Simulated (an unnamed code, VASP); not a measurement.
**H8C59 (C(110) slab, H on the bottom face, stepped) in two plane-wave programs**

Wanted: the spread between two codes on one cell, functional and k mesh. The cell is taken from a series of runs on this material, whose earlier steps may have relaxed, scaled, displaced or heated it; both programs get it as it stands.

Main program and level: unnamed code; plane waves, with VASP 6.6.1 beside it; PBE with D3(BJ).

**1. Starting point**

The cell holds 201 atoms: 177 C and 24 H. Its edges and angles: a = 10.089 Å, b = 10.701 Å, c = 19.718 Å, α = 90.0°, β = 90.0°, γ = 90.0°. It derives from C (diamond-structure). As first built, before any earlier steps moved the atoms or strained the cell (in the runner's words): diamond-structure C (a = 3.567 A), (110) slab of 8 atomic planes, 4 x 3 surface cells, H on the broken bonds of the bottom face; the top repeat layer removed from half of the cell (two steps); displaced by a Gaussian of 0.02 A. Vacuum lies along c.

**2. VASP: single point, PBE with D3(BJ)**

With cell and atoms fixed, the geometry can't cause a difference; cores, projectors, grids and the points listed under the comparison can.

Lines of VASP's logs that name or quote its potential files are left out.

INCAR

```
SYSTEM = H8C59
PREC = Accurate
ENCUT = 520
EDIFF = 1E-06
NELM = 120
ISMEAR = -1
SIGMA = 0.05
LREAL = Auto
ALGO = Normal
GGA = PE
IVDW = 12
NBANDS = 512
LORBIT = 11
LWAVE = .FALSE.
LCHARG = .FALSE.
ISIF = 2
LASPH = .TRUE.
GGA_COMPAT = .FALSE.
EFERMI = MIDGAP
NCORE = 4
```

POSCAR

```
H8C59
1.0
   10.0890000000      0.0000000000      0.0000000000
    0.0000000000     10.7010000000      0.0000000000
    0.0000000000      0.0000000000     19.7178600000
C H
177 24
Direct
    0.8719600000      0.1709100000      0.2994300000
    0.0006600000      0.0815200000      0.2984500000
    0.9998600000      0.0007400000      0.3615000000
    0.8751900000      0.2520200000      0.3622300000
    0.8745100000      0.1675700000      0.4260900000
    0.9993400000      0.0848000000      0.4252800000
    0.9995500000      0.0013000000      0.4891500000
    0.8745400000      0.2506800000      0.4906200000
    0.8750900000      0.1654900000      0.5548700000
    0.9998500000      0.0850600000      0.5529800000
    0.0028400000      0.0012000000      0.6162300000
    0.8788700000      0.2483900000      0.6221300000
    0.8787000000      0.1490700000      0.6790000000
    0.0145800000      0.0794300000      0.6816600000
    0.1238300000      0.1692000000      0.2981300000
    0.2521400000      0.0850300000      0.2997400000
    0.2502200000      0.0011300000      0.3615500000
    0.1247000000      0.2532600000      0.3612200000
    0.1244700000      0.1686200000      0.4246500000
    0.2498500000      0.0850600000      0.4247000000
    0.2498900000      0.0019600000      0.4877700000
    0.1246700000      0.2521800000      0.4880800000
    0.1253600000      0.1694500000      0.5513000000
    0.2500400000      0.0872300000      0.5505100000
    0.2504200000      0.0081400000      0.6133300000
    0.1264300000      0.2556200000      0.6135300000
    0.1230700000      0.1792200000      0.6795200000
    0.2511900000      0.1072000000      0.6799000000
    0.2494500000      0.0075800000      0.7301500000
    0.1212100000      0.2889200000      0.7284600000
[... 165 atom lines left out ...]
    0.6226700000      0.5601800000      0.2534000000
    0.7493200000      0.3589100000      0.2530200000
    0.3758800000      0.8925800000      0.2512600000
    0.5004800000      0.6920900000      0.2532700000
    0.6269900000      0.8922000000      0.2533600000
    0.7495700000      0.6925000000      0.2547800000
```

KPOINTS

```
Automatic mesh
0
Gamma
1 1 1
0 0 0
```

The projector-augmented-wave data sets are C and H (PBE family, release 64).

The run is started by

```bash
$ mpirun -np 16 vasp_gam
```

Numbers of over 12 decimals in the logs are rounded to 6 here.

Output:

```text
[banner, memory and clock lines left out]
running   16 mpi-ranks, on    1 nodes
[...]
LDA part: xc-table for (Slater+PW92), standard interpolation
 POSCAR, INCAR and KPOINTS ok, starting setup
[...]
entering main loop
       N       E                     dE             d eps       ncg     rms          rms(c)
DAV:   1     0.684998866210E+04    0.68500E+04   -0.40118E+05  1024   0.138E+03
DAV:   2    -0.911123574116E+03   -0.77611E+04   -0.73189E+04  1408   0.341E+02
DAV:   3    -0.169703840477E+04   -0.78591E+03   -0.77442E+03  1312   0.110E+02
DAV:   4    -0.172417316557E+04   -0.27135E+02   -0.27013E+02  1352   0.220E+01
[...]
DAV:  30    -0.165246045393E+04   -0.32408E-05   -0.27134E-07   848   0.652E-04    0.370E-04
DAV:  31    -0.165246045633E+04   -0.24006E-05   -0.19279E-07   864   0.428E-04    0.365E-04
DAV:  32    -0.165246045706E+04   -0.73515E-06   -0.41812E-08   864   0.231E-04
   1 F= -.16823593E+04 E0= -.16823153E+04  d E =-.881445E-01
```

OUTCAR, selected parts (step 2):

```text
  FREE ENERGIE OF THE ION-ELECTRON SYSTEM (eV)
  ---------------------------------------------------
  free  energy   TOTEN  =     -1682.3593328707 eV

  energy  without entropy=    -1682.2711883403  energy(sigma->0) =    -1682.31526061
```

**3. The unnamed code: single point, PBE with D3(BJ)**

The unnamed code runs on its default PAW (the set named soft_2) files.

The same cell, functional, mesh and smearing now go to the unnamed code, which takes its cutoff from its data sets.

input.yaml

```yaml
crystal:
  lattice:
    - [10.089, 0.0, 0.0]
    - [0.0, 10.701, 0.0]
    - [0.0, 0.0, 19.71786]
  atoms:
    - { symbol: C, position: [0.87196, 0.17091, 0.29943] }
    - { symbol: C, position: [0.00066, 0.08152, 0.29845] }
    - { symbol: C, position: [0.99986, 0.00074, 0.3615] }
    - { symbol: C, position: [0.87519, 0.25202, 0.36223] }
    - { symbol: C, position: [0.87451, 0.16757, 0.42609] }
    - { symbol: C, position: [0.99934, 0.0848, 0.42528] }
    - { symbol: C, position: [0.99955, 0.0013, 0.48915] }
    - { symbol: C, position: [0.87454, 0.25068, 0.49062] }
    - { symbol: C, position: [0.87509, 0.16549, 0.55487] }
    - { symbol: C, position: [0.99985, 0.08506, 0.55298] }
    - { symbol: C, position: [0.00284, 0.0012, 0.61623] }
    - { symbol: C, position: [0.87887, 0.24839, 0.62213] }
    - { symbol: C, position: [0.8787, 0.14907, 0.679] }
    - { symbol: C, position: [0.01458, 0.07943, 0.68166] }
    - { symbol: C, position: [0.12383, 0.1692, 0.29813] }
    - { symbol: C, position: [0.25214, 0.08503, 0.29974] }
    - { symbol: C, position: [0.25022, 0.00113, 0.36155] }
    - { symbol: C, position: [0.1247, 0.25326, 0.36122] }
    - { symbol: C, position: [0.12447, 0.16862, 0.42465] }
    - { symbol: C, position: [0.24985, 0.08506, 0.4247] }
    - { symbol: C, position: [0.24989, 0.00196, 0.48777] }
    - { symbol: C, position: [0.12467, 0.25218, 0.48808] }
    - { symbol: C, position: [0.12536, 0.16945, 0.5513] }
    - { symbol: C, position: [0.25004, 0.08723, 0.55051] }
    - { symbol: C, position: [0.25042, 0.00814, 0.61333] }
    - { symbol: C, position: [0.12643, 0.25562, 0.61353] }
    - { symbol: C, position: [0.12307, 0.17922, 0.67952] }
    - { symbol: C, position: [0.25119, 0.1072, 0.6799] }
    - { symbol: C, position: [0.24945, 0.00758, 0.73015] }
    - { symbol: C, position: [0.12121, 0.28892, 0.72846] }
[... 165 atom lines left out ...]
    - { symbol: H, position: [0.62267, 0.56018, 0.2534] }
    - { symbol: H, position: [0.74932, 0.35891, 0.25302] }
    - { symbol: H, position: [0.37588, 0.89258, 0.25126] }
    - { symbol: H, position: [0.50048, 0.69209, 0.25327] }
    - { symbol: H, position: [0.62699, 0.8922, 0.25336] }
    - { symbol: H, position: [0.74957, 0.6925, 0.25478] }
kpoints:
  mp_grid: { grid: [1, 1, 1] }
hamiltonian:
  xc: pbe
  dispersion: d3bj
scf:
  occupations: { method: fermi_dirac, width: 0.05 }
output:
  forces: true
  populations: true
  dos:
    method: { smearing: { sigma: 0.1 } }
    de: 0.1
    projected:
      site_lists:
        C: [C]
        H: [H]
        hydrogen: [177, 178, 179, 180, 181, 182, 183, 184, 185, 186, 187, 188, 189, 190, 191, 192, 193, 194, 195, 196, 197, 198, 199, 200]
  eigenvalues: true
  write_density: true
  write_potential: true
  volumetric_format: npy
  elf: true
```

The run is started by

```bash
$ dft run input.yaml --threads 8 --pin off --max-ram 15872MiB --backend cpu --events-out ev --progress --plain --runs-dir out
```

Output:

```text
Engine: dft, aarch64-unknown-linux-gnu
Pseudopotentials: kind: paw
Pseudopotential: C, paw, valence charge 4, recommended cutoff 420 eV (normal), C.paw
Pseudopotential: H, paw, valence charge 1, recommended cutoff 420 eV (normal), H.paw
Functional definition: PBE
  parameter kappa = 0.804
  parameter beta = 0.066725
  exchange = pbe_x(kappa = kappa, mu = beta*pi^2/3)
  correlation = pbe_c(beta = beta)
Crystal: 201 atoms, lattice volume = 2128.787 Å³
Basis set: ecut = 420 eV, 41567 PW (Γ), exchange–correlation on 144×144×270 points (8 copies of the dense FFT grid, shifted against one another)
Bands: 567, of which v1, the nominal top of the filled ones, is band 366 counted from 1 (365 counted from 0)
Symmetry: 1 space group operations
Space group: P1 (ITA 1), of the structure as read, at distance tolerance 1.3e-4 Å
k-points: 1
Non-local potential: C, projectors of the file, l = 0: 2, l = 1: 2, l = 2: 1
Non-local potential: H, projectors of the file, l = 0: 2, l = 1: 1
PAW form: soft (Blöchl's): semilocal exchange-correlation on the pseudo side does not see the compensation charge
PAW one-centre angular grid: C, 110 points (default); XC on 64 Gauss nodes
PAW one-centre angular grid: H, 110 points (default); XC on 64 Gauss nodes
Initial density: superposition of atomic densities (neutral atoms: chi_scale 0, normalization atom), corrected by the library's trained network
Initial wavefunctions: pseudopotential atomic-orbital guess
Functional: x = pbe(κ = 0.804, μ = 0.219515), c = pbe(β = 0.066725)
SCF iter   1: F=—  HF=-44767.061114 eV  |F-HF|=—  |Δ(HF+E_count)|=         —  Δρ=1.20e-2  dr2=1.77e1  ethr=1.77e-3  ⟨swp⟩=7.0  Hψ=2960  notcnv=0  defer=166
preconditioner: auto → LDOS  [metal: Δε(μ)=0.049 eV  Ē_g=15.987 eV  σ=0.050 eV  W_gap=0.24  n_scr=426 (ndim 8)  ℏωp=21.8 eV  f_vac=0.426  D(μ)=20.40/eV (n_scr^D=76)  β→1.0]
SCF iter   2: F=—  HF=-44767.109286 eV  |F-HF|=—  |Δ(HF+E_count)|=   4.82e-2  Δρ=2.15e-2  dr2=2.04e1  ethr=1.77e-3  ⟨swp⟩=3.0  Hψ=784  notcnv=0  defer=191
SCF iter   3: F=—  HF=-44765.662270 eV  |F-HF|=—  |Δ(HF+E_count)|=    1.45e0  Δρ=5.59e-3  dr2=1.17e0  ethr=1.77e-3  ⟨swp⟩=2.0  Hψ=672  notcnv=0  defer=187
SCF iter   4: F=—  HF=-44765.527136 eV  |F-HF|=—  |Δ(HF+E_count)|=   1.35e-1  Δρ=1.87e-3  dr2=1.52e-1  ethr=1.59e-4  ⟨swp⟩=3.0  Hψ=1254  notcnv=0  defer=191
SCF iter   5: F=—  HF=-44765.507023 eV  |F-HF|=—  |Δ(HF+E_count)|=   2.01e-2  Δρ=1.19e-3  dr2=5.44e-2  ethr=2.08e-5  ⟨swp⟩=3.0  Hψ=763  notcnv=0  defer=191
SCF iter   6: F=—  HF=-44765.504732 eV  |F-HF|=—  |Δ(HF+E_count)|=   2.29e-3  Δρ=6.51e-4  dr2=1.59e-2  ethr=7.43e-6  ⟨swp⟩=2.0  Hψ=594  notcnv=0  defer=191
SCF iter   7: F=—  HF=-44765.504300 eV  |F-HF|=—  |Δ(HF+E_count)|=   4.32e-4  Δρ=3.65e-4  dr2=5.93e-3  ethr=2.17e-6  ⟨swp⟩=2.0  Hψ=708  notcnv=0  defer=191
SCF iter   8: F=—  HF=-44765.503946 eV  |F-HF|=—  |Δ(HF+E_count)|=   3.54e-4  Δρ=2.03e-4  dr2=1.10e-3  ethr=8.10e-7  ⟨swp⟩=2.0  Hψ=711  notcnv=0  defer=191
SCF iter   9: F=—  HF=-44765.503916 eV  |F-HF|=—  |Δ(HF+E_count)|=   2.97e-5  Δρ=6.27e-5  dr2=1.18e-4  ethr=1.50e-7  ⟨swp⟩=3.0  Hψ=743  notcnv=0  defer=191
SCF iter  10: F=—  HF=-44765.503955 eV  |F-HF|=—  |Δ(HF+E_count)|=   3.86e-5  Δρ=2.83e-5  dr2=2.46e-5  ethr=1.62e-8  ⟨swp⟩=3.0  Hψ=743  notcnv=0  defer=191
SCF iter  11: F=—  HF=-44765.507755 eV  |F-HF|=—  |Δ(HF+E_count)|=   3.80e-3  Δρ=1.40e-5  dr2=5.48e-6  ethr=3.36e-9  ⟨swp⟩=2.0  Hψ=778  notcnv=0  defer=191
SCF iter  12: F=—  HF=-44765.507757 eV  |F-HF|=—  |Δ(HF+E_count)|=   2.38e-6  Δρ=8.25e-6  dr2=1.56e-6  ethr=7.49e-10  ⟨swp⟩=2.0  Hψ=703  notcnv=0  defer=191
SCF iter  13: F=—  HF=-44765.507759 eV  |F-HF|=—  |Δ(HF+E_count)|=   1.50e-6  Δρ=3.72e-6  dr2=3.84e-7  ethr=2.14e-10  ⟨swp⟩=2.0  Hψ=709  notcnv=0  defer=191
SCF iter  14: F=—  HF=-44765.507759 eV  |F-HF|=—  |Δ(HF+E_count)|=   2.70e-7  Δρ=1.96e-6  dr2=1.20e-7  ethr=1.37e-11  ⟨swp⟩=36.0  Hψ=7298  notcnv=0
SCF iter  15: F=-44765.507759 eV  HF=-44765.507759 eV  |F-HF|=2.55e-9  |Δ(HF+E_count)|=   5.42e-8  Δρ=1.11e-6  dr2=3.73e-8  ethr=1.37e-11  ⟨swp⟩=11.0  Hψ=3814  notcnv=0
SCF 1 converged in 15 iterations: F = -44765.507759 eV  dr2 = 3.73e-8
  greatest PAW one-centre occupation: 0.667 electrons in one spin orbital (limit 2), on the C atom at site 73 (counted from 0), in its partial waves of l = 0
[...]
--- Löwdin populations: 201 sites ---
  site symbol       q [e]
     0      C      4.1325
     1      C      4.1274
     2      C      3.9783
     3      C      3.9796
     4      C      3.9845
     5      C      3.9853
     6      C      3.9831
     7      C      3.9821
     8      C      3.9865
     9      C      3.9859
    10      C      3.9632
    11      C      3.9688
    12      C      3.9636
    13      C      3.9781
    14      C      4.1267
    15      C      4.1124
    16      C      3.9806
    17      C      3.9817
    18      C      3.9866
    19      C      3.9847
    20      C      3.9866
    21      C      3.9839
    22      C      3.9852
    23      C      3.9782
[...]
193      H      0.8506
   194      H      0.8486
   195      H      0.8475
   196      H      0.8520
   197      H      0.8544
   198      H      0.8356
   199      H      0.8441
   200      H      0.8281
  spilling = 0.005043 (of n_electrons = 732.000000)
```

Elapsed: 49 s, on 8 threads of Arm Neoverse V1, shared host; peak memory 3.2 GiB.

The column dr2 measures how far the density is from self-consistency, as an energy; F and HF (Harris–Foulkes) agree once it is small.

**4. Comparison**

Known differences besides the potentials themselves: the cutoff is 420 eV in the unnamed code and 520 eV in VASP (PREC = Accurate, projectors in real space). Total energies have different zeros and are not compared.

The two programs side by side:

| quantity | unnamed code | VASP | difference |
| --- | --- | --- | --- |
| gap on the k mesh (eV) | 0.228 | 0.226 | +0.002 |

Forces on 10 of the 201 atoms, those with the largest forces and the largest differences (eV/Å; atoms numbered as in POSCAR):

| atom | unnamed code x, y, z | VASP x, y, z |
| --- | --- | --- |
| C1 | 1.180, -3.840, 0.755 | 1.190, -3.850, 0.738 |
| C2 | -0.516, 3.253, 0.974 | -0.527, 3.256, 0.969 |
| C59 | -0.006, -0.004, 0.023 | 0.044, 0.002, 0.041 |
| C60 | -2.251, 1.325, 0.502 | -2.272, 1.331, 0.499 |
| C75 | 0.012, -0.005, 0.009 | -0.039, -0.004, 0.031 |
| C76 | 1.288, -1.065, -1.929 | 1.297, -1.069, -1.926 |
| C91 | -0.514, 3.388, 1.325 | -0.511, 3.380, 1.318 |
| C150 | -0.836, 2.333, 0.684 | -0.852, 2.328, 0.673 |
| C163 | 0.012, 0.021, 0.006 | 0.057, 0.023, 0.033 |
| C165 | -0.756, 2.435, 1.550 | -0.767, 2.435, 1.529 |

The forces differ by 11 meV/Å r.m.s., which is 2.2 % of the r.m.s. force of 0.500 eV/Å (both taken over all components). A gap on the mesh is an upper bound, since the band edges may lie between its points. Where the cell holds vacuum, a pressure given here is an average over it and none of the material.

**5. What came out**

| Quantity | Value |
| --- | --- |
| r.m.s. force difference (single point, PBE with D3(BJ)) | 2.2 % of the r.m.s. force |

In words: The r.m.s. force difference is 2.2 % of the r.m.s. force (single point, PBE with D3(BJ)), within the 3 % picked in this series as the mark of a large difference. How closely two codes agree says nothing of how well the functional describes the real material.

[Lines on the potential files, build, host, timing and source positions are cut from VASP's logs without a mark.]

[Logs are printed without paths, hosts, clocks, repeated set-up lines and the standing remarks that a program may print on its own settings, such as how far it seeks lower states.]

[Hosts, paths, dates, database ids (printed as entryN), source tags and the programs' standing remarks are cut or masked in the printed files.]

[VASP runs that did not converge can be left out without a line of their own.]
